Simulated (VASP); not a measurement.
# LuSi2Ru2 (I4/mmm) in VASP: further runs

LuSi2Ru2 is run at these levels: PBEsol, r2SCAN; tasks: single point.

Everything below comes from runs of VASP 6.6.1. Logs are shortened: lines on timing, memory, paths and dates and some standing lists are left out, and cuts for length are marked.

**1. The cell of the first run**

It takes space group I4/mmm (No. 139, tetragonal). The conventional cell has a = 4.104 Å, b = 4.104 Å, c = 9.427 Å, α = 90.00°, β = 90.00°, γ = 90.00°. Within 3.1 Å of Si (site symmetry 4mm) lie 4 Ru at 2.35 Å and 1 Si at 2.43 Å. Within 4.1 Å of Lu (site symmetry 4/mmm) lie 8 Ru at 3.12 Å and 10 Si at 3.15 to 3.50 Å. Ru (site symmetry -4m2) has 4 Si at 2.35 Å and 4 Ru at 2.90 Å within 3.1 Å.

**2. Single point, PBEsol**

Input file INCAR:

```
SYSTEM = LuSi2Ru2
PREC     = Accurate       ! precision mode
ENCUT    = 520            ! plane-wave cutoff, eV
EDIFF    = 1E-6           ! SCF threshold, eV
ISMEAR   = -1             ! smearing method
SIGMA    = 0.1            ! smearing width, eV
LREAL    = .False.        ! projectors in reciprocal space
LASPH    = .True.         ! aspherical terms in the spheres
NELM     = 80             ! most SCF steps
ALGO     = Normal         ! electronic algorithm
ISIF     = 2              ! what is computed and relaxed
LWAVE    = .False.        ! write WAVECAR
LCHARG   = .False.        ! write CHGCAR
GGA      = PS             ! functional
NBANDS   = 38             ! bands
```

Input file KPOINTS:

```
Automatic mesh
0
Gamma
  5 5 5
  0 0 0
```

Input file POSCAR:

```
LuSi2Ru2
1.0
    0.0000000000      4.1038664295      0.0000002060
    4.1038664295      0.0000000000      0.0000002060
    2.0519334513      2.0519334513     -4.7134866421
Si Lu Ru
2 1 2
Direct
    0.3712370666      0.3712370666      0.2575258669
    0.6287629334      0.6287629334      0.7424741331
    0.0000000000      0.0000000000      0.0000000000
    0.7500000000      0.2500000000      0.5000000000
    0.2500000000      0.7500000000      0.5000000000
```

Potentials or basis: VASP PAW PBE potentials, release 64 (Si, Lu, Ru_pv).

Launch:

```console
$ cat potpaw_PBE.64/Si/POTCAR potpaw_PBE.64/Lu/POTCAR potpaw_PBE.64/Ru_pv/POTCAR > POTCAR
$ mpirun -np 1 vasp_std > vasp.out
```

OUTCAR:

```text
SYSTEM = LuSi2Ru2
   PREC = Accurate
   ENCUT = 520
   EDIFF = 1E-6
   ISMEAR = -1
   LREAL = .False.
   LASPH = .True.
   NELM = 80
   ISIF = 2
   GGA = PS

 ion  position               nearest neighbor table
   1  0.371  0.371  0.258-   4 2.35   5 2.35   5 2.35   4 2.35   2 2.43   3 3.15   3 3.15   3 3.15
                             3 3.15
   2  0.629  0.629  0.742-   4 2.35   5 2.35   5 2.35   4 2.35   1 2.43   3 3.15   3 3.15   3 3.15
                             3 3.15
   3  0.000  0.000  0.000-   4 3.12   5 3.12   4 3.12   5 3.12   4 3.12   5 3.12   4 3.12   5 3.12
                             2 3.15   1 3.15   2 3.15   1 3.15   2 3.15   1 3.15   2 3.15   1 3.15
   4  0.750  0.250  0.500-   1 2.35   2 2.35   1 2.35   2 2.35   5 2.90   5 2.90   5 2.90   5 2.90
                             3 3.12   3 3.12   3 3.12   3 3.12
   5  0.250  0.750  0.500-   1 2.35   2 2.35   1 2.35   2 2.35   4 2.90   4 2.90   4 2.90   4 2.90
                             3 3.12   3 3.12   3 3.12   3 3.12

  LATTYP: Found a body centered tetragonal cell.
 ALAT       =     4.1038664295
 C/A-ratio  =     2.2970956434

  Lattice vectors:

 A1 = (  -2.0519334513,   2.0519329782,   4.7134868481)
 A2 = (   2.0519329782,  -2.0519334513,   4.7134868481)
 A3 = (   2.0519334513,   2.0519334513,  -4.7134866421)

Analysis of symmetry for initial positions (statically):
=====================================================================
 Subroutine PRICEL returns:
 Original cell was already a primitive cell.

 Routine SETGRP: Setting up the symmetry group for a
 body centered tetragonal supercell.

 Subroutine GETGRP returns: Found 16 space group operations
 (whereof 16 operations were pure point group operations)
 out of a pool of 16 trial point group operations.

The static configuration has the point symmetry D_4h.

Analysis of symmetry for dynamics (positions and initial velocities):
=====================================================================
 Subroutine PRICEL returns:
 Original cell was already a primitive cell.

 Routine SETGRP: Setting up the symmetry group for a
 body centered tetragonal supercell.

 Subroutine GETGRP returns: Found 16 space group operations
 (whereof 16 operations were pure point group operations)
 out of a pool of 16 trial point group operations.

The dynamic configuration has the point symmetry D_4h.

 Subroutine INISYM returns: Found 16 space group operations
 (whereof 16 operations are pure point group operations),
 and found     1 'primitive' translations

----------------------------------------------------------------------------------------

                                     Primitive cell

  volume of cell :      79.3832

  direct lattice vectors                    reciprocal lattice vectors
     0.000000000  4.103866430  0.000000206    -0.000000005  0.243672643  0.106078594
     4.103866430  0.000000000  0.000000206     0.243672643 -0.000000005  0.106078594
     2.051933451  2.051933451 -4.713486642     0.000000011  0.000000011 -0.212157164

  length of vectors
     4.103866430  4.103866430  5.535143910     0.265761218  0.265761218  0.212157164

  position of ions in fractional coordinates (direct lattice)
     0.371237067  0.371237067  0.257525867
     0.628762933  0.628762933  0.742474133
     0.000000000  0.000000000  0.000000000
     0.750000000  0.250000000  0.500000000
     0.250000000  0.750000000  0.500000000

  ion indices of the primitive-cell ions
   primitive index   ion index
                 1           1
                 2           2
                 3           3
                 4           4
                 5           5

----------------------------------------------------------------------------------------

 KPOINTS: Automatic mesh

Automatic generation of k-mesh.
 Grid dimensions read from file:
 generate k-points for:    5    5    5

 Generating k-lattice:

  Cartesian coordinates                     Fractional coordinates (reciprocal lattice)
    -0.000000001  0.048734529  0.021215719     0.200000000  0.000000000  0.000000000
     0.048734529 -0.000000001  0.021215719     0.000000000  0.200000000  0.000000000
     0.000000002  0.000000002 -0.042431433     0.000000000  0.000000000  0.200000000

  Length of vectors
     0.053152244  0.053152244  0.042431433

  Shift w.r.t. Gamma in fractional coordinates (k-lattice)
     0.000000000  0.000000000  0.000000000

 Subroutine IBZKPT returns following result:
 ===========================================

 Found     18 irreducible k-points:

 Following reciprocal coordinates:
            Coordinates               Weight
  0.000000  0.000000  0.000000      1.000000
  0.200000  0.000000 -0.000000      8.000000
  0.400000  0.000000  0.000000      8.000000
  0.200000  0.200000 -0.000000      8.000000
  0.400000  0.200000  0.000000     16.000000
 -0.400000  0.200000 -0.000000     16.000000
[... 10 lines left out ...]
  0.000000  0.000000  0.400000      2.000000
 -0.200000  0.000000  0.400000      4.000000
   k-points           NKPTS =     18   k-points in BZ     NKDIM =     18   number of bands    NBANDS=     38
   number of dos      NEDOS =    301   number of ions     NIONS =      5
   total plane-waves  NPLWV =  43008
   dimension x,y,z NGX =    32 NGY =   32 NGZ =   42
   dimension x,y,z NGXF=    64 NGYF=   64 NGZF=   84
   ions per type =               2   1   2
   NGX,Y,Z   is equivalent  to a cutoff of  12.96, 12.96, 12.61 a.u.
   NGXF,Y,Z  is equivalent  to a cutoff of  25.93, 25.93, 25.23 a.u.
 SYSTEM =  LuSi2Ru2
   PREC   = accura    normal or accurate (medium, high low for compatibility)
   ISTART =      0    job   : 0-new  1-cont  2-samecut
   ICHARG =      2    charge: 1-file 2-atom 10-const
   ISPIN  =      1    spin polarized calculation?
   LNONCOLLINEAR =      F non collinear calculations
   LSORBIT =      F    spin-orbit coupling
   LASPH  =      T    aspherical Exc in radial PAW
   ENCUT  =  520.0 eV  38.22 Ry    6.18 a.u.   7.63  7.63 10.29*2*pi/ulx,y,z
   NELM   =     80;   NELMIN=  2; NELMDL= -5     # of ELM steps
   EDIFF  = 0.1E-05   stopping-criterion for ELM
   LREAL  =      F    real-space projection
   EDIFFG = 0.1E-04   stopping-criterion for IOM
   NSW    =      0    number of steps for IOM
   IBRION =     -1    ionic relax: 0-MD 1-quasi-New 2-CG
   NFREE  =      0    steps in history (QN), initial steepest desc. (CG)
   ISIF   =      2    stress and relaxation
   ISYM   =      2    0-nonsym 1-usesym 2-fastsym
   POTIM  = 0.5000    time-step for ionic-motion
   TEBEG  =    0.0;   TEEND  =   0.0 temperature during run
   PSTRESS=    0.0 pullay stress
   NELECT =      61.0000    total number of electrons
   NUPDOWN=      -1.0000    fix difference up-down
   EMIN   =  10.00;   EMAX   =-10.00  energy-range for DOS
   EFERMI =   0.00;   METHOD = LEGACY
   ISMEAR =    -1;   SIGMA  =   0.10  broadening in eV -4-tet -1-fermi 0-gaus
   EFERMI_NEDOS =   21; number of points for ismear=-14 and -15
   IALGO  =     38    algorithm
   IMIX   =      4    mixing-type and parameters
     AMIX     =   0.40;   BMIX     =  1.00
     AMIX_MAG =   1.60;   BMIX_MAG =  1.00
  volume/ion in A,a.u.               =      15.88       107.14
  Fermi-wavevector in a.u.,A,eV,Ry     =   1.499484  2.833614 30.592054  2.248453
  Thomas-Fermi vector in A             =   2.611108
   LORBIT       =      0    0 simple, 1 ext, 2 COOP (PROOUT), +10 PAW based schemes
   GGA     = PS    functional components
   LHFCALC =     F    Hartree Fock is set to
   AEXX    =    0.0000 exact exchange contribution
   IVDW    =     0    specifies the selected vdW correction
   LEPSILON=     F    determine dielectric tensor
   LRPA    =     F    only Hartree local field effects (RPA)
 non-spin polarized calculation
  energy-cutoff  :      520.00
  volume of cell :       79.38
 maximum number of plane-waves:      2151
   NGX = 15   NGY = 15   NGZ = 21

 number of electron      60.9999987 magnetization

 Free energy of the ion-electron system (eV)
  ---------------------------------------------------
  ext. energy  EPLUGINS =         0.00000000
  ---------------------------------------------------
  free energy    TOTEN  =       -41.26219893 eV

  energy without entropy =      -41.18433905  energy(sigma->0) =      -41.22326899

 E-fermi :   8.2950     XC(G=0): -12.3830

 val. band max:        8.2561907158   @ k =   0.4000   0.4000   0.2000
 cond. band min:       8.3127342486   @ k =  -0.0000  -0.0000   0.2000
 fundamental gap:      0.0565435328
 Fermi energy:         8.2950234224

 k-point     1 :       0.0000    0.0000    0.0000
  band No.  band energies     occupation
      1     -47.6020      2.00000
      2     -33.9387      2.00000
      3     -33.9387      2.00000
      4     -33.7093      2.00000
      5     -33.6866      2.00000
      6     -33.6866      2.00000
[... 30 lines left out ...]
     37      12.4531      0.00000
     38      12.9465      0.00000

 k-point     2 :       0.2000    0.0000   -0.0000
  band No.  band energies     occupation
      1     -47.6017      2.00000
      2     -33.9173      2.00000
      3     -33.9149      2.00000
      4     -33.7134      2.00000
      5     -33.7110      2.00000
      6     -33.7029      2.00000
[... 30 lines left out ...]
     37      13.6269      0.00000
     38      13.9854      0.00000

 k-point     3 :       0.4000    0.0000    0.0000
  band No.  band energies     occupation
      1     -47.6013      2.00000
      2     -33.8586      2.00000
      3     -33.8524      2.00000
      4     -33.7807      2.00000
      5     -33.7746      2.00000
      6     -33.6868      2.00000
[... 30 lines left out ...]
     37      13.6140      0.00000
[... 535 lines left out ...]
 k-point    17 :       0.0000    0.0000    0.4000
  band No.  band energies     occupation
      1     -47.6021      2.00000
      2     -33.9389      2.00000
      3     -33.9389      2.00000
      4     -33.7085      2.00000
      5     -33.6866      2.00000
      6     -33.6866      2.00000
[... 30 lines left out ...]
     37      12.9478      0.00000
     38      13.8993      0.00000

 k-point    18 :      -0.2000    0.0000    0.4000
  band No.  band energies     occupation
      1     -47.6018      2.00000
      2     -33.9173      2.00000
      3     -33.9151      2.00000
      4     -33.7134      2.00000
      5     -33.7110      2.00000
      6     -33.7024      2.00000
[... 30 lines left out ...]
     37      12.6434      0.00000
     38      13.3406      0.00000

------------------------ aborting loop because EDIFF is reached ----------------------------------------

  FORCE on cell =-STRESS in cart. coord.  units (eV):
  Direction    XX          YY          ZZ          XY          YZ          ZX
  --------------------------------------------------------------------------------------
  -------------------------------------------------------------------------------------
  Total        0.1421769      0.1421769      0.0993585      0.0000000      0.0000000      0.0000000
  in kB        2.8695317      2.8695317      2.0053356      0.0000000      0.0000000      0.0000000
  external PRESSURE =       2.5814663 kB  Pullay stress =       0.0000000 kB

 VOLUME and BASIS-vectors are now :
 -----------------------------------------------------------------------------
  energy-cutoff  :      520.00
  volume of cell :       79.38
      direct lattice vectors                 reciprocal lattice vectors
     0.000000000  4.103866430  0.000000206    -0.000000005  0.243672643  0.106078594
     4.103866430  0.000000000  0.000000206     0.243672643 -0.000000005  0.106078594
     2.051933451  2.051933451 -4.713486642     0.000000011  0.000000011 -0.212157164

 POSITION                                       TOTAL-FORCE (eV/Angst)
 -----------------------------------------------------------------------------------
      2.05193      2.05193     -1.21384        -0.000000     -0.000000      0.022805
      4.10387      4.10387     -3.49964         0.000000      0.000000     -0.022805
      0.00000      0.00000      0.00000         0.000000     -0.000000      0.000000
      2.05193      4.10387     -2.35674         0.000000     -0.000000      0.000000
      4.10387      2.05193     -2.35674        -0.000000      0.000000     -0.000000
 -----------------------------------------------------------------------------------
    total drift:                                0.000000     -0.000000     -0.000000

  FREE ENERGIE OF THE ION-ELECTRON SYSTEM (eV)
  ---------------------------------------------------
  free  energy   TOTEN  =       -41.2621989290 eV

  energy  without entropy=      -41.1843390490  energy(sigma->0) =      -41.22326899
```

Wall time 31 s (1 thread of Intel Xeon 6975P-C (Granite Rapids), shared host); peak memory 0.23 GiB.

What came out:

```
Free energy   : -41.2622 eV
Pressure      : 0.3 GPa
Largest force : 0.023 eV/Å
```

Forces on the atoms (eV/Å):
```
Si   0.000  0.000  0.023
Si   0.000  0.000 -0.023
Lu   0.000  0.000  0.000
Ru   0.000  0.000  0.000
Ru   0.000  0.000  0.000
```

Stress tensor (GPa, compression positive):
```
0.29 0.00 0.00
0.00 0.29 0.00
0.00 0.00 0.20
```

Levels at points of the mesh, in eV from the Fermi level:
| k point | band 27 | band 28 | band 29 | band 30 | band 31 | band 32 | band 33 | band 34 |
| --- | --- | --- | --- | --- | --- | --- | --- | --- |
| (0.00, 0.00, 0.00) | -0.72 | -0.66 | -0.24 | -0.24 | -0.13 | 0.18 | 1.61 | 3.34 |

Caveat: the PAW data sets were made with another functional, which shifts forces and pressure a little; spin-orbit coupling is left out, which moves the levels of the heavy elements.

(Part 1 of 2 ends here.)
